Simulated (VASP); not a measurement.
# Ga2Os (Pnnm) in VASP: further runs, part 2 of 2

VASP 6.6.1. The steps go on from the part before.

## (4) Single point, r2SCAN

Input file POSCAR:

```
Ga2Os
1.0
    5.3414900000      0.0000000000      0.0000000000
    0.0000000000      6.0109830000      0.0000000000
    0.0000000000      0.0000000000      2.8875850000
Ga Os
4 2
Direct
    0.1800000000      0.3600000000      0.0000000000
    0.8200000000      0.6400000000      0.0000000000
    0.6800000000      0.1400000000      0.5000000000
    0.3200000000      0.8600000000      0.5000000000
    0.0000000000      0.0000000000      0.0000000000
    0.5000000000      0.5000000000      0.5000000000
```

Input file INCAR.step1:

```
SYSTEM = Ga2Os
PREC = Accurate ; ENCUT = 520
ISMEAR = -1 ; SIGMA = 0.1
LREAL = .FALSE. ; LASPH = .TRUE.
NELM = 80 ; NBANDS = 43
GGA = PE ; ALGO = Normal
EDIFF = 1E-4 ; LWAVE = .TRUE.
LCHARG = .FALSE.
```

Input file INCAR.step2:

```
SYSTEM = Ga2Os
PREC = Accurate ; ENCUT = 520
EDIFF = 1E-7 ; ISMEAR = -1
SIGMA = 0.1 ; LREAL = .FALSE.
LASPH = .TRUE. ; NELM = 80
ALGO = Normal ; ISIF = 2
LWAVE = .FALSE. ; LCHARG = .FALSE.
METAGGA = R2SCAN ; LMIXTAU = .TRUE.
NBANDS = 43 ; ISTART = 1
```

Input file KPOINTS:

```
regular mesh
0
G
  5 4 8
  0 0 0
```

Potentials or basis: VASP PAW PBE potentials, release 64 (Ga_d, Os).

Launch:

```console
> cat potpaw_PBE.64/Ga_d/POTCAR potpaw_PBE.64/Os/POTCAR > POTCAR
> cp INCAR.step1 INCAR
> mpirun -np 1 vasp_std > vasp.out
> cp INCAR.step2 INCAR
> mpirun -np 1 vasp_std > vasp.out
```

OUTCAR:

```text
SYSTEM = Ga2Os
   PREC = Accurate
   ENCUT = 520
   EDIFF = 1E-7
   ISMEAR = -1
   LREAL = .FALSE.
   LASPH = .TRUE.
   NELM = 80
   ISIF = 2
   METAGGA = R2SCAN
   ISTART = 1

 ion  position               nearest neighbor table
   1  0.180  0.360  0.000-   5 2.37   6 2.39   6 2.39   2 2.56
   2  0.820  0.640  0.000-   5 2.37   6 2.39   6 2.39   1 2.56
   3  0.680  0.140  0.500-   6 2.37   5 2.39   5 2.39   4 2.56
   4  0.320  0.860  0.500-   6 2.37   5 2.39   5 2.39   3 2.56
   5  0.000  0.000  0.000-   1 2.37   2 2.37   3 2.39   4 2.39   3 2.39   4 2.39
   6  0.500  0.500  0.500-   3 2.37   4 2.37   1 2.39   2 2.39   1 2.39   2 2.39

  LATTYP: Found a simple orthorhombic cell.
 ALAT       =     2.8875850000
 B/A-ratio  =     1.8498122133
 C/A-ratio  =     2.0816644359

  Lattice vectors:

 A1 = (   0.0000000000,   0.0000000000,   2.8875850000)
 A2 = (   5.3414900000,   0.0000000000,   0.0000000000)
 A3 = (   0.0000000000,   6.0109830000,   0.0000000000)

Analysis of symmetry for initial positions (statically):
[... 183 lines left out ...]
 E-fermi :   6.9370     XC(G=0): -13.4794

 val. band max:        6.9364797632   @ k =   0.0000   0.0000   0.1250
 cond. band min:       6.9448810820   @ k =   0.4000   0.0000   0.1250
 fundamental gap:      0.0084013188
 Fermi energy:         6.9369999590

 k-point     1 :       0.0000    0.0000    0.0000
  band No.  band energies     occupation
      1      -8.4861      2.00000
      2      -8.4413      2.00000
      3      -8.3722      2.00000
      4      -8.3135      2.00000
      5      -8.2851      2.00000
      6      -8.2775      2.00000
[... 1093 lines left out ...]
     42      13.9653      0.00000
     43      14.3302      0.00000

 [... further k-points ...]

------------------------ aborting loop because EDIFF is reached ----------------------------------------

  FORCE on cell =-STRESS in cart. coord.  units (eV):
  Direction    XX          YY          ZZ          XY          YZ          ZX
  --------------------------------------------------------------------------------------
  -------------------------------------------------------------------------------------
  Total       20.2201628     18.3231962      9.3184312      0.0000000      0.0000000      0.0000000
  in kB      349.4238421    316.6424360    161.0314442      0.0000000      0.0000000      0.0000000
  external PRESSURE =     275.6992408 kB  Pullay stress =       0.0000000 kB

 VOLUME and BASIS-vectors are now :
 -----------------------------------------------------------------------------
  energy-cutoff  :      520.00
  volume of cell :       92.71
      direct lattice vectors                 reciprocal lattice vectors
     5.341490000  0.000000000  0.000000000     0.187213680  0.000000000  0.000000000
     0.000000000  6.010983000  0.000000000     0.000000000  0.166362141  0.000000000
     0.000000000  0.000000000  2.887585000     0.000000000  0.000000000  0.346310152

 POSITION                                       TOTAL-FORCE (eV/Angst)
 -----------------------------------------------------------------------------------
      0.96147      2.16395      0.00000        -0.318310     -0.093399      0.000000
      4.38002      3.84703      0.00000         0.318310      0.093399      0.000000
      3.63221      0.84154      1.44379        -0.318310      0.093399     -0.000000
      1.70928      5.16945      1.44379         0.318310     -0.093399      0.000000
      0.00000      0.00000      0.00000        -0.000000     -0.000000      0.000000
      2.67075      3.00549      1.44379        -0.000000     -0.000000      0.000000
 -----------------------------------------------------------------------------------
    total drift:                               -0.000000      0.000000     -0.000000

  FREE ENERGIE OF THE ION-ELECTRON SYSTEM (eV)
  ---------------------------------------------------
  free  energy   TOTEN  =      -148.3965989753 eV

  energy  without entropy=     -148.2688551939  energy(sigma->0) =     -148.33272708
```

OUTCAR.step1:

```text
SYSTEM = Ga2Os
   PREC = Accurate
   ENCUT = 520
   ISMEAR = -1
   LREAL = .FALSE.
   LASPH = .TRUE.
[... 1344 lines left out ...]
      1.70928      5.16945      1.44379         0.504307     -0.117987     -0.000000
      0.00000      0.00000      0.00000         0.000000      0.000000      0.000000
      2.67075      3.00549      1.44379         0.000000      0.000000      0.000000
 -----------------------------------------------------------------------------------
    total drift:                               -0.000000      0.000000     -0.000000

  FREE ENERGIE OF THE ION-ELECTRON SYSTEM (eV)
  ---------------------------------------------------
  free  energy   TOTEN  =       -30.3972663101 eV

  energy  without entropy=      -30.2635109834  energy(sigma->0) =      -30.33038865
```

It took 15 min on 1 thread of AMD EPYC 7R43 (Zen 3), shared host; peak memory 0.28 GiB.

Results:

```
Free energy            : -148.3966 eV
Pressure               : 27.6 GPa
Largest force          : 0.332 eV/Å
Band gap on the k mesh : zero (bands 34 and 35 overlap by 0.83 eV)
```

Forces on the atoms (eV/Å):
```
Ga  -0.318 -0.093  0.000
Ga   0.318  0.093  0.000
Ga  -0.318  0.093  0.000
Ga   0.318 -0.093  0.000
Os   0.000  0.000  0.000
Os   0.000  0.000  0.000
```

Caveat: the stress differs along the axes, from 16 to 35 GPa; the PAW data sets were made with another functional, which shifts forces and pressure a little; spin-orbit coupling is left out, which moves the levels of the heavy elements.

The gap in the log of VASP goes by the Fermi energy; the results here count the filled bands.